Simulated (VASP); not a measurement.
Calculation: LDA (Ceperley-Alder, Perdew-Zunger), VASP's LDA PAW potentials (set 64) (plane waves; VASP).

A VASP calculation is set up with these files.

### KPOINTS
```
Automatic
0
Gamma
 3 3 3
```

QPOINTS:
```
k-points along high-symmetry lines
13
Line-mode
Cartesian
  0.000000   0.000000   0.000000 ! GAMMA
  0.000000   0.201513   0.000000 ! X

  0.000000   0.201513   0.000000 ! X
  0.050378   0.201513   0.050378 ! U

  0.151135   0.151135  -0.000000 ! K
  0.000000   0.000000   0.000000 ! GAMMA

  0.000000   0.000000   0.000000 ! GAMMA
  0.100756   0.100756   0.100756 ! L

  0.100756   0.100756   0.100756 ! L
  0.100756   0.201513  -0.000000 ! W

  0.100756   0.201513  -0.000000 ! W
  0.000000   0.201513   0.000000 ! X
```

**INCAR**
```
ALGO = Normal
EDIFF = 1E-7
ENCUT = 520
IBRION = 6
ISIF = 2
ISMEAR = 0
LASPH = .TRUE.
LCHARG = .FALSE.
LPHON_DISPERSION = .TRUE.
LREAL = .FALSE.
LWAVE = .FALSE.
NELM = 100
NFREE = 2
NSW = 1
POTIM = 0.015
PREC = Accurate
SIGMA = 0.05
SYSTEM = LiCl
```

File POSCAR:
```
LiCl
1
    0.0000000000     7.4436999120     7.4436999120
    7.4436999120     0.0000000000     7.4436999120
    7.4436999120     7.4436999120     0.0000000000
Li Cl
27 27
Direct
  0.0000000000   0.0000000000   0.0000000000
  0.0000000000   0.0000000000   0.3333333333
  0.0000000000   0.0000000000   0.6666666667
  0.0000000000   0.3333333333   0.0000000000
  0.0000000000   0.3333333333   0.3333333333
  0.0000000000   0.3333333333   0.6666666667
  0.0000000000   0.6666666667   0.0000000000
  0.0000000000   0.6666666667   0.3333333333
  0.0000000000   0.6666666667   0.6666666667
  0.3333333333   0.0000000000   0.0000000000
  0.3333333333   0.0000000000   0.3333333333
  0.3333333333   0.0000000000   0.6666666667
  0.3333333333   0.3333333333   0.0000000000
  0.3333333333   0.3333333333   0.3333333333
  0.3333333333   0.3333333333   0.6666666667
  0.3333333333   0.6666666667   0.0000000000
  0.3333333333   0.6666666667   0.3333333333
  0.3333333333   0.6666666667   0.6666666667
  0.6666666667   0.0000000000   0.0000000000
  0.6666666667   0.0000000000   0.3333333333
  0.6666666667   0.0000000000   0.6666666667
  0.6666666667   0.3333333333   0.0000000000
  0.6666666667   0.3333333333   0.3333333333
  0.6666666667   0.3333333333   0.6666666667
  0.6666666667   0.6666666667   0.0000000000
  0.6666666667   0.6666666667   0.3333333333
  0.6666666667   0.6666666667   0.6666666667
  0.1666666667   0.1666666667   0.1666666667
  0.1666666667   0.1666666667   0.5000000000
  0.1666666667   0.1666666667   0.8333333333
  0.1666666667   0.5000000000   0.1666666667
  0.1666666667   0.5000000000   0.5000000000
  0.1666666667   0.5000000000   0.8333333333
  0.1666666667   0.8333333333   0.1666666667
  0.1666666667   0.8333333333   0.5000000000
  0.1666666667   0.8333333333   0.8333333333
  0.5000000000   0.1666666667   0.1666666667
  0.5000000000   0.1666666667   0.5000000000
  0.5000000000   0.1666666667   0.8333333333
  0.5000000000   0.5000000000   0.1666666667
  0.5000000000   0.5000000000   0.5000000000
  0.5000000000   0.5000000000   0.8333333333
  0.5000000000   0.8333333333   0.1666666667
  0.5000000000   0.8333333333   0.5000000000
  0.5000000000   0.8333333333   0.8333333333
  0.8333333333   0.1666666667   0.1666666667
  0.8333333333   0.1666666667   0.5000000000
  0.8333333333   0.1666666667   0.8333333333
  0.8333333333   0.5000000000   0.1666666667
  0.8333333333   0.5000000000   0.5000000000
  0.8333333333   0.5000000000   0.8333333333
  0.8333333333   0.8333333333   0.1666666667
  0.8333333333   0.8333333333   0.5000000000
  0.8333333333   0.8333333333   0.8333333333
```

POTCAR, in this order: Li_sv Cl (LDA.64 set). Program: vasp_std.

The resulting files:

**OSZICAR**
```
       N       E                     dE             d eps       ncg     rms          rms(c)
DAV:   1     0.259694098400E+04    0.25969E+04   -0.11371E+05  1304   0.167E+03
DAV:   2     0.146068379581E+03   -0.24509E+04   -0.23090E+04  1536   0.419E+02
DAV:   3    -0.184060779400E+03   -0.33013E+03   -0.32872E+03  1711   0.143E+02
DAV:   4    -0.215652940954E+03   -0.31592E+02   -0.31495E+02  2064   0.430E+01
DAV:   5    -0.220420369651E+03   -0.47674E+01   -0.47652E+01  2264   0.111E+01    0.132E+01
DAV:   6    -0.218760070505E+03    0.16603E+01   -0.42333E+00  1552   0.423E+00    0.966E+00
DAV:   7    -0.218605977010E+03    0.15409E+00   -0.19602E+00  2136   0.213E+00    0.364E+00
DAV:   8    -0.218600305379E+03    0.56716E-02   -0.22339E-01  1648   0.941E-01    0.279E-01
DAV:   9    -0.218601638028E+03   -0.13326E-02   -0.14766E-02  1941   0.218E-01    0.168E-01
DAV:  10    -0.218602114446E+03   -0.47642E-03   -0.13159E-03  1848   0.838E-02    0.557E-02
DAV:  11    -0.218602107638E+03    0.68072E-05   -0.19162E-04  1749   0.280E-02    0.106E-02
DAV:  12    -0.218602109665E+03   -0.20262E-05   -0.17021E-05  2232   0.794E-03    0.513E-03
DAV:  13    -0.218602109748E+03   -0.83215E-07   -0.15414E-06  1749   0.246E-03    0.600E-04
DAV:  14    -0.218602109751E+03   -0.30050E-08   -0.73507E-08  1021   0.773E-04
   1 F= -.21860211E+03 E0= -.21860211E+03  d E =-.200526E-15
 Found     2 degrees of freedom:
       N       E                     dE             d eps       ncg     rms          rms(c)
DAV:   1    -0.218600742304E+03    0.13674E-02   -0.84144E-01  1990   0.158E+00    0.996E-02
DAV:   2    -0.218601870815E+03   -0.11285E-02   -0.11748E-02  2248   0.210E-01    0.315E-02
DAV:   3    -0.218601889083E+03   -0.18268E-04   -0.33236E-04  2493   0.330E-02    0.121E-02
DAV:   4    -0.218601891427E+03   -0.23436E-05   -0.39194E-05  2840   0.119E-02    0.648E-03
DAV:   5    -0.218601891433E+03   -0.65920E-08   -0.24112E-06  3149   0.376E-03    0.345E-03
DAV:   6    -0.218601891351E+03    0.82233E-07   -0.59687E-07  2376   0.264E-03
   2 F= -.21860189E+03 E0= -.21860189E+03  d E =-.548594E-22
       N       E                     dE             d eps       ncg     rms          rms(c)
DAV:   1    -0.218597275477E+03    0.46160E-02   -0.29748E+00  1977   0.329E+00    0.202E-01
DAV:   2    -0.218601799607E+03   -0.45241E-02   -0.47097E-02  2197   0.311E-01    0.601E-02
DAV:   3    -0.218601878787E+03   -0.79179E-04   -0.13624E-03  2480   0.629E-02    0.222E-02
DAV:   4    -0.218601891878E+03   -0.13091E-04   -0.18093E-04  2848   0.228E-02    0.134E-02
DAV:   5    -0.218601891670E+03    0.20769E-06   -0.79768E-06  3160   0.721E-03    0.725E-03
DAV:   6    -0.218601891244E+03    0.42674E-06   -0.24460E-06  2544   0.567E-03    0.176E-03
DAV:   7    -0.218601891423E+03   -0.17971E-06   -0.22909E-06  2680   0.294E-03    0.146E-03
DAV:   8    -0.218601891411E+03    0.11820E-07   -0.11499E-07  1600   0.866E-04
   3 F= -.21860189E+03 E0= -.21860189E+03  d E =-.184728E-15
       N       E                     dE             d eps       ncg     rms          rms(c)
DAV:   1    -0.218598754627E+03    0.31368E-02   -0.12694E+00  1956   0.242E+00    0.259E-01
DAV:   2    -0.218601787390E+03   -0.30328E-02   -0.32011E-02  2280   0.427E-01    0.124E-01
DAV:   3    -0.218601776901E+03    0.10489E-04   -0.10241E-03  3058   0.686E-02    0.738E-02
DAV:   4    -0.218601712952E+03    0.63949E-04   -0.42093E-04  2472   0.503E-02    0.350E-02
DAV:   5    -0.218601717946E+03   -0.49945E-05   -0.83724E-05  2416   0.197E-02    0.128E-02
DAV:   6    -0.218601716376E+03    0.15705E-05   -0.53977E-06  3040   0.518E-03    0.843E-03
DAV:   7    -0.218601714065E+03    0.23111E-05   -0.57082E-06  2240   0.619E-03    0.388E-03
DAV:   8    -0.218601713859E+03    0.20587E-06   -0.16580E-06  2280   0.343E-03    0.509E-03
DAV:   9    -0.218601713724E+03    0.13534E-06   -0.33084E-07  1936   0.186E-03    0.313E-03
DAV:  10    -0.218601713611E+03    0.11281E-06   -0.92679E-08  1504   0.136E-03    0.210E-03
DAV:  11    -0.218601713475E+03    0.13592E-06   -0.27376E-07  1800   0.230E-03    0.332E-04
DAV:  12    -0.218601713465E+03    0.94951E-08   -0.21404E-07  1576   0.137E-03
   4 F= -.21860171E+03 E0= -.21860171E+03  d E =-.915248E-14
       N       E                     dE             d eps       ncg     rms          rms(c)
DAV:   1    -0.218596693891E+03    0.50196E-02   -0.15323E+00  2024   0.200E+00    0.418E-01
DAV:   2    -0.218601955578E+03   -0.52617E-02   -0.56058E-02  2304   0.463E-01    0.199E-01
DAV:   3    -0.218601885555E+03    0.70023E-04   -0.21696E-03  3048   0.804E-02    0.112E-01
DAV:   4    -0.218601715393E+03    0.17016E-03   -0.13315E-03  2400   0.825E-02    0.623E-02
DAV:   5    -0.218601721475E+03   -0.60820E-05   -0.26995E-04  2296   0.329E-02    0.229E-02
DAV:   6    -0.218601718477E+03    0.29978E-05   -0.14391E-05  2976   0.722E-03    0.175E-02
DAV:   7    -0.218601714981E+03    0.34961E-05   -0.85690E-06  2120   0.681E-03    0.836E-03
DAV:   8    -0.218601714798E+03    0.18302E-06   -0.40866E-06  2232   0.402E-03    0.874E-03
DAV:   9    -0.218601714668E+03    0.12932E-06   -0.63895E-07  2176   0.213E-03    0.728E-03
DAV:  10    -0.218601714653E+03    0.15803E-07   -0.13687E-07  1528   0.881E-04
   5 F= -.21860171E+03 E0= -.21860171E+03  d E =-.931245E-14
```

OUTCAR:
```
------------------------ aborting loop because EDIFF is reached ----------------------------------------
  FORCE on cell =-STRESS in cart. coord.  units (eV):
  Direction    XX          YY          ZZ          XY          YZ          ZX
  --------------------------------------------------------------------------------------
  Total       -0.1962408     -0.1989499     -0.1989499      0.0000000      0.0000000     -0.0000000
  in kB       -0.3811564     -0.3864183     -0.3864183      0.0000000      0.0000000     -0.0000000
  external PRESSURE =      -0.3846643 kB  Pullay stress =       0.0000000 kB
  volume of cell :      824.89
      direct lattice vectors                 reciprocal lattice vectors
     0.000000000  7.443699912  7.443699912    -0.067170897  0.067170897  0.067170897
     7.443699912  0.000000000  7.443699912     0.067170897 -0.067170897  0.067170897
     7.443699912  7.443699912  0.000000000     0.067170897  0.067170897 -0.067170897
 POSITION                                       TOTAL-FORCE (eV/Angst)
 -----------------------------------------------------------------------------------
      0.00000      0.00000      0.00000         0.000011      0.000823      0.000823
      2.48123      2.48123      0.00000        -0.002642      0.000000      0.000010
      4.96247      4.96247      0.00000         0.000065      0.000871     -0.000871
      2.48123      0.00000      2.48123        -0.002642      0.000010      0.000000
      4.96247      2.48123      2.48123        -0.006338      0.000000      0.000000
      7.44370      4.96247      2.48123         0.000731      0.001262      0.000000
      4.96247      0.00000      4.96247         0.000065     -0.000871      0.000871
      7.44370      2.48123      4.96247         0.000731      0.000000      0.001262
      9.92493      4.96247      4.96247         0.000025      0.000061      0.000061
      0.00000      2.48123      2.48123        -0.007507      0.000000      0.000000
      2.48123      4.96247      2.48123        -0.002642     -0.000010      0.000000
      4.96247      7.44370      2.48123         0.000865      0.001125      0.000000
      2.48123      2.48123      4.96247        -0.002642      0.000000     -0.000010
      4.96247      4.96247      4.96247         0.000065      0.000871      0.000871
      7.44370      7.44370      4.96247         0.000011      0.000823     -0.000823
      4.96247      2.48123      7.44370         0.000865      0.000000      0.001125
      7.44370      4.96247      7.44370         0.000011     -0.000823      0.000823
      9.92493      7.44370      7.44370         0.000025     -0.000061     -0.000061
      0.00000      4.96247      4.96247         0.000011     -0.000823     -0.000823
      2.48123      7.44370      4.96247         0.000025     -0.000061      0.000061
      4.96247      9.92493      4.96247         0.000865      0.000000     -0.001125
      2.48123      4.96247      7.44370         0.000025      0.000061     -0.000061
      4.96247      7.44370      7.44370         0.000065     -0.000871     -0.000871
      7.44370      9.92493      7.44370         0.000731      0.000000     -0.001262
      4.96247      4.96247      9.92493         0.000865     -0.001125      0.000000
      7.44370      7.44370      9.92493         0.000731     -0.001262      0.000000
      9.92493      9.92493      9.92493         0.000727      0.000000      0.000000
      2.46623      2.48123      2.48123         0.052556      0.000000      0.000000
      4.96247      4.96247      2.48123        -0.004383     -0.005627      0.000000
      7.44370      7.44370      2.48123        -0.004445     -0.005724      0.000000
      4.96247      2.48123      4.96247        -0.004383      0.000000     -0.005627
      7.44370      4.96247      4.96247        -0.000260     -0.000149     -0.000149
      9.92493      7.44370      4.96247         0.000871      0.000015     -0.000015
      7.44370      2.48123      7.44370        -0.004445      0.000000     -0.005724
      9.92493      4.96247      7.44370         0.000871     -0.000015      0.000015
     12.40617      7.44370      7.44370        -0.000216     -0.000198     -0.000198
      2.48123      4.96247      4.96247         0.000871     -0.000015     -0.000015
      4.96247      7.44370      4.96247        -0.000216     -0.000198      0.000198
      7.44370      9.92493      4.96247        -0.004445      0.000000      0.005724
      4.96247      4.96247      7.44370        -0.000216      0.000198     -0.000198
      7.44370      7.44370      7.44370        -0.000260      0.000149      0.000149
      9.92493      9.92493      7.44370         0.000119      0.000000     -0.000024
      7.44370      4.96247      9.92493        -0.004445      0.005724      0.000000
      9.92493      7.44370      9.92493         0.000119     -0.000024      0.000000
     12.40617      9.92493      9.92493        -0.001185      0.000000      0.000000
      2.48123      7.44370      7.44370         0.000871      0.000015      0.000015
      4.96247      9.92493      7.44370        -0.004383      0.000000      0.005627
      7.44370     12.40617      7.44370        -0.000260     -0.000149      0.000149
      4.96247      7.44370      9.92493        -0.004383      0.005627      0.000000
      7.44370      9.92493      9.92493        -0.001213      0.000000      0.000000
      9.92493     12.40617      9.92493         0.000119      0.000024      0.000000
      7.44370      7.44370     12.40617        -0.000260      0.000149     -0.000149
      9.92493      9.92493     12.40617         0.000119      0.000000      0.000024
     12.40617     12.40617     12.40617        -0.000216      0.000198      0.000198
 -----------------------------------------------------------------------------------
    total drift:                               -0.000054     -0.000004     -0.000006
  FREE ENERGIE OF THE ION-ELECTRON SYSTEM (eV)
  ---------------------------------------------------
  free  energy   TOTEN  =      -218.6017146526 eV

  energy  without entropy=     -218.6017146526  energy(sigma->0) =     -218.60171465
```
(Selected blocks of OUTCAR.)

The cell is a supercell, built from a database entry that may be metastable or hypothetical.
